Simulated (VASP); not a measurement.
VASP runs on NiN (a trial cell in the NiAs structure, space group P6_3/mmc) share one base input (PBE GGA, plane waves, VASP's PBE PAW potentials (set 64)) and change the settings named in each case.

### KPOINTS
```
Regular mesh
0
gamma
7 7 4
```

### INCAR
```
# general
SYSTEM =NiN
PREC   =Accurate
ENCUT  =520
LREAL  =.FALSE.
LASPH  =.TRUE.

# electronic loop
EDIFF  =1E-6
NELM   =100
ALGO   =Normal
LMAXMIX=4

# smearing
ISMEAR =0
SIGMA  =0.05

# functional
GGA    =PE

# spin
ISPIN  =2
MAGMOM =2*2.0 2*0.0

# ions
ISIF   =2

# output
LWAVE  =.FALSE.
LCHARG =.FALSE.
LORBIT =10
```

**POSCAR**
```
NiN
1
    3.4808690000     0.0000000000     0.0000000000
   -1.7404350000     3.0145210000     0.0000000000
    0.0000000000     0.0000000000     4.8514790000
Ni N
2 2
Direct
  0.0000000000   0.0000000000   0.0000000000
  0.0000000000   0.0000000000   0.5000000000
  0.3333330000   0.6666670000   0.2500000000
  0.6666670000   0.3333330000   0.7500000000
```

POTCAR, in this order: Ni N (PBE.64 set). Program: vasp_std.

```csv
change,E(σ→0) (eV/atom),pressure (GPa),moment (μB),−TS (eV),irreducible k-points
base run,-5.4580,-37.25,0.41,-0.0051,24
KPOINTS 1×1×1 Γ-centred mesh,-4.4150,-31.90,2.00,0.0000,1
KPOINTS 3×3×2 Γ-centred mesh,-5.4534,-36.41,1.52,-0.0115,6
KPOINTS 4×4×2 Γ-centred mesh,-5.4801,-37.58,0.87,-0.0040,8
KPOINTS 10×10×6 Γ-centred mesh,-5.4597,-37.41,0.64,-0.0050,56
KPOINTS 11×11×6 Γ-centred mesh,-5.4591,-37.22,0.68,-0.0047,64
KPOINTS 12×12×7 Γ-centred mesh,-5.4623,-37.41,0.00,-0.0034,76
```
 The moments were started parallel, and other spin orders were not tried in this run. The moment does not settle with the mesh: it is 0.41 μB in the base run, 0.68 μB on the 11×11×6 mesh and 0.00 μB on the 12×12×7 mesh, so none of these moments can be taken as converged.

Left out are runs that ran out of time, are held back, or changed the cell or the kind of run, fixed moments of cells without a moment, rows past the twelfth, gaps on odd meshes, pressures of charged cells and columns that move by less than the noise.

The structure was generated: NiN was put into the NiAs type (P6_3/mmc), which need not be its known phase. The cell was not relaxed at this level, and the large negative pressures show that it is strongly stretched: it would shrink if relaxed.
